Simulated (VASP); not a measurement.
Calculation: optB88-vdW, VASP's PBE PAW potentials (set 64) (plane waves; VASP 6.6.1).

VASP input:

### INCAR
```
AGGAC = 0.0
ALGO = Normal
EDIFF = 1E-6
EDIFFG = -0.01
ENCUT = 520
GGA = BO
IBRION = 2
ISIF = 3
ISMEAR = 0
LASPH = .True.
LCHARG = .False.
LMAXMIX = 4
LREAL = .False.
LUSE_VDW = .True.
LWAVE = .False.
NELM = 100
NSW = 60
PARAM1 = 0.1833333333
PARAM2 = 0.22
PREC = Accurate
SIGMA = 0.05
SYSTEM = Sn
```

File POSCAR:
```
Sn
1
    0.0000000000     3.2445000000     3.2445000000
    3.2445000000     0.0000000000     3.2445000000
    3.2445000000     3.2445000000     0.0000000000
Sn
2
Direct
  0.0000000000   0.0000000000   0.0000000000
  0.2500000000   0.2500000000   0.2500000000
```

### KPOINTS
```
Automatic mesh
0
Gamma
6 6 6
0 0 0
```

POTCAR, in this order: Sn_d (PBE.64 set). Program: vasp_std.

The run wrote:

File OSZICAR:
```
       N       E                     dE             d eps       ncg     rms          rms(c)
DAV:   1     0.207698817873E+03    0.20770E+03   -0.15061E+04   576   0.219E+03
DAV:   2     0.174145464908E+02   -0.19028E+03   -0.18827E+03   580   0.430E+02
DAV:   3    -0.580585859600E+00   -0.17995E+02   -0.17828E+02   676   0.143E+02
DAV:   4    -0.112697440863E+01   -0.54639E+00   -0.54456E+00   654   0.263E+01
DAV:   5    -0.114894507236E+01   -0.21971E-01   -0.21970E-01   782   0.493E+00    0.298E+00
DAV:   6    -0.108928858779E+01    0.59656E-01   -0.34731E-02   602   0.201E+00    0.175E+00
DAV:   7    -0.105748106961E+01    0.31808E-01   -0.73755E-02   656   0.237E+00    0.170E-01
DAV:   8    -0.105873834284E+01   -0.12573E-02   -0.40753E-03   644   0.714E-01    0.555E-02
DAV:   9    -0.105891391897E+01   -0.17558E-03   -0.24753E-04   732   0.128E-01    0.177E-02
DAV:  10    -0.105891089904E+01    0.30199E-05   -0.20946E-05   694   0.483E-02    0.432E-03
DAV:  11    -0.105891205006E+01   -0.11510E-05   -0.24262E-06   452   0.107E-02    0.202E-03
DAV:  12    -0.105891244284E+01   -0.39277E-06   -0.20515E-07   310   0.424E-03
   1 F= -.10589124E+01 E0= -.10586512E+01  d E =-.105891E+01
       N       E                     dE             d eps       ncg     rms          rms(c)
DAV:   1    -0.334296428108E+01   -0.22841E+01   -0.55621E+01   636   0.143E+02    0.782E+00
DAV:   2    -0.156551994986E+01    0.17774E+01   -0.30223E+00   724   0.302E+01    0.362E+00
DAV:   3    -0.111716714457E+01    0.44835E+00   -0.15424E+00   752   0.199E+01    0.478E-01
DAV:   4    -0.109696612158E+01    0.20201E-01   -0.83530E-02   734   0.401E+00    0.187E-01
DAV:   5    -0.109410160623E+01    0.28645E-02   -0.48543E-03   750   0.105E+00    0.677E-02
DAV:   6    -0.109379126024E+01    0.31035E-03   -0.68358E-04   666   0.323E-01    0.135E-02
DAV:   7    -0.109378935210E+01    0.19081E-05   -0.15937E-05   730   0.350E-02    0.486E-03
DAV:   8    -0.109379171048E+01   -0.23584E-05   -0.26865E-06   448   0.208E-02    0.343E-03
DAV:   9    -0.109379138582E+01    0.32465E-06   -0.12912E-06   294   0.206E-02
   2 F= -.10937914E+01 E0= -.10933810E+01  d E =-.348789E-01
       N       E                     dE             d eps       ncg     rms          rms(c)
DAV:   1    -0.123929885973E+01   -0.14551E+00   -0.30718E+00   638   0.293E+01    0.200E+00
DAV:   2    -0.112435208246E+01    0.11495E+00   -0.21537E-01   724   0.793E+00    0.886E-01
DAV:   3    -0.109887076366E+01    0.25481E-01   -0.78642E-02   746   0.458E+00    0.131E-01
DAV:   4    -0.109756951659E+01    0.13012E-02   -0.29832E-03   604   0.700E-01    0.327E-02
DAV:   5    -0.109748440826E+01    0.85108E-04   -0.16902E-04   792   0.123E-01    0.156E-02
DAV:   6    -0.109747675527E+01    0.76530E-05   -0.21732E-05   578   0.679E-02    0.672E-03
DAV:   7    -0.109747711564E+01   -0.36037E-06   -0.94043E-07   344   0.829E-03
   3 F= -.10974771E+01 E0= -.10972068E+01  d E =-.385647E-01
```

OUTCAR:
```
------------------------ aborting loop because EDIFF is reached ----------------------------------------
  FORCE on cell =-STRESS in cart. coord.  units (eV):
  Direction    XX          YY          ZZ          XY          YZ          ZX
  --------------------------------------------------------------------------------------
  Total        0.0077888      0.0077888      0.0077888      0.0000000      0.0000000      0.0000000
  in kB        0.1711103      0.1711103      0.1711103      0.0000000      0.0000000      0.0000000
  external PRESSURE =       0.1711103 kB  Pullay stress =       0.0000000 kB
  volume of cell :       72.93
      direct lattice vectors                 reciprocal lattice vectors
    -0.000000000  3.316074464  3.316074464    -0.150780691  0.150780691  0.150780691
     3.316074464  0.000000000  3.316074464     0.150780691 -0.150780691  0.150780691
     3.316074464  3.316074464 -0.000000000     0.150780691  0.150780691 -0.150780691
 POSITION                                       TOTAL-FORCE (eV/Angst)
 -----------------------------------------------------------------------------------
      0.00000      0.00000      0.00000        -0.000000     -0.000000      0.000000
      1.65804      1.65804      1.65804         0.000000      0.000000     -0.000000
 -----------------------------------------------------------------------------------
    total drift:                                0.000000      0.000000      0.000000
  FREE ENERGIE OF THE ION-ELECTRON SYSTEM (eV)
  ---------------------------------------------------
  free  energy   TOTEN  =        -1.0974771156 eV

  energy  without entropy=       -1.0969364597  energy(sigma->0) =       -1.09720679

 reached required accuracy - stopping structural energy minimisation
```
(Selected blocks of OUTCAR.)

CONTCAR:
```
Sn
   1.00000000000000
    -0.0000000000000000    3.3160744637793935    3.3160744637793935
     3.3160744637793935    0.0000000000000000    3.3160744637793935
     3.3160744637793935    3.3160744637793935   -0.0000000000000000
  Sn
     2
Direct
     0.0000000000000000    0.0000000000000000    0.0000000000000000
     0.2500000000000000    0.2500000000000000    0.2500000000000000
```

Energy and stress use the plane-wave basis of the starting cell.

The compound is Sn in the diamond structure, grey tin, stable below 13 °C. This run relaxes it. Symmetry was kept, so distortions that lower it aren't found.
